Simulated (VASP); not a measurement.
These are LDA (Ceperley-Alder, Perdew-Zunger) with spin-orbit coupling, VASP's LDA PAW potentials (set 64) (plane waves; VASP 6.6.1) values and carry that method's errors.

Input for VASP

POSCAR:
```
Cr
1
    2.7831790686    -0.0000000000     0.0000000000
   -0.0000000000     2.7831790686     0.0000000000
    0.0000000000     0.0000000000     2.7831790686
Cr
2
Direct
  0.0000000000   0.0000000000   0.0000000000
  0.5000000000   0.5000000000   0.5000000000
```

KPOINTS:
```
Automatic mesh
0
Gamma
12 12 12
0 0 0
```

**KPOINTS_OPT**
```
k-points along high-symmetry lines
8
Line-mode
Reciprocal
  0.000000   0.000000   0.000000 ! GAMMA
  0.000000   0.500000   0.000000 ! X

  0.000000   0.500000   0.000000 ! X
  0.500000   0.500000   0.000000 ! M

  0.500000   0.500000   0.000000 ! M
  0.000000   0.000000   0.000000 ! GAMMA

  0.000000   0.000000   0.000000 ! GAMMA
  0.500000   0.500000   0.500000 ! R

  0.500000   0.500000   0.500000 ! R
  0.000000   0.500000   0.000000 ! X

  0.500000   0.500000   0.500000 ! R
  0.500000   0.500000   0.000000 ! M
```

### INCAR
```
# general
SYSTEM    =Cr
PREC      =Accurate
ENCUT     =400
LREAL     =.False.
LASPH     =.True.

# electronic loop
EDIFF     =1E-6
NELM      =100
ALGO      =Normal
LMAXMIX   =4

# smearing
ISMEAR    =0
SIGMA     =0.05

# functional
GGA_COMPAT=.False.

# spin
MAGMOM    =6*0
LSORBIT   =.True.

# output
LWAVE     =.False.
LCHARG    =.False.
```

POTCAR, in this order: Cr_pv (LDA.64 set). Program: vasp_ncl.

Problem. What will the output report for the number of irreducible k-points (NKPTS), number of bands (NBANDS), largest plane-wave count, number of space-group operations, FFT grid (NGX, NGY, NGZ)?

Solution. 
The number of irreducible k-points (NKPTS) comes out as 84 and the number of bands (NBANDS) is 32. The largest plane-wave count is 826 and the number of space-group operations comes out as 48. The FFT grid (NGX, NGY, NGZ) is 18 × 18 × 18.

The crystal is bcc Cr in its two-atom cubic cell, run with zero starting moments and so non-magnetic, not in antiferromagnetic order. It was relaxed first, which changed the volume by -10 %.
